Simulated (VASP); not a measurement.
Data:

```
CELL_PARAMETERS angstrom
      0.00000     4.08846     4.08846
      4.08846     0.00000     4.08846
      4.08846     4.08846     0.00000
ATOMIC_POSITIONS crystal
  Al 0.62500 0.12500 0.62500
  Al 0.12500 0.62500 0.62500
  Al 0.62500 0.62500 0.12500
  Al 0.62500 0.62500 0.62500
  Zn 0.00000 0.00000 0.00000
  Zn 0.25000 0.25000 0.25000
  O  0.38945 0.83166 0.38945
  O  0.41834 0.86055 0.86055
  O  0.38945 0.38945 0.83166
  O  0.86055 0.41834 0.86055
  O  0.38945 0.38945 0.38945
  O  0.86055 0.86055 0.86055
  O  0.83166 0.38945 0.38945
  O  0.86055 0.86055 0.41834
```

These are PBE GGA, VASP's PBE PAW potentials (set 64) (plane waves; VASP) values and carry that method's errors. Run with LREAL = Auto, 520 eV cut-off, 6×6×6 Γ-centred mesh, Gaussian smearing of 0.010 eV, potentials Al Zn O.

Give the direction-averaged independent-particle dielectric function (no local fields, no excitons; a broadening of 0.1 eV leaves a tail below the gap, and fine structure carries the noise of the k-mesh).

```
ħω (eV)    ε₁    ε₂
-------  ----  ----
0.00     3.49  0.00
0.30     3.49  0.00
0.60     3.50  0.00
0.90     3.51  0.01
1.20     3.53  0.01
1.50     3.55  0.01
1.80     3.59  0.01
2.20     3.64  0.02
2.50     3.70  0.02
2.80     3.77  0.03
3.10     3.85  0.04
3.40     3.98  0.06
3.70     4.20  0.17
4.10     4.40  0.24
4.40     4.18  0.99
4.70     4.05  0.60
5.00     4.20  0.89
5.30     4.60  1.03
5.60     3.43  0.95
6.00     4.33  1.08
6.30     4.56  1.25
6.60     4.03  1.45
6.90     4.53  1.76
7.20     4.76  2.17
7.50     3.22  3.09
7.90     3.59  0.95
8.20     4.20  1.16
8.50     4.39  1.89
8.80     4.42  1.93
9.10     4.60  2.52
9.40     4.15  2.47
9.80     4.43  3.11
```
ε₂ peaks at 4.4 eV (height 1.0), 5.5 eV (height 1.7), 6.5 eV (height 1.6), 7.5 eV (height 3.1); ε₁(0) averages 3.49, so the electronic refractive index below the gap tends to √3.49 = 1.87.

The compound is ZnAl2O4 in the spinel structure. It was relaxed first.
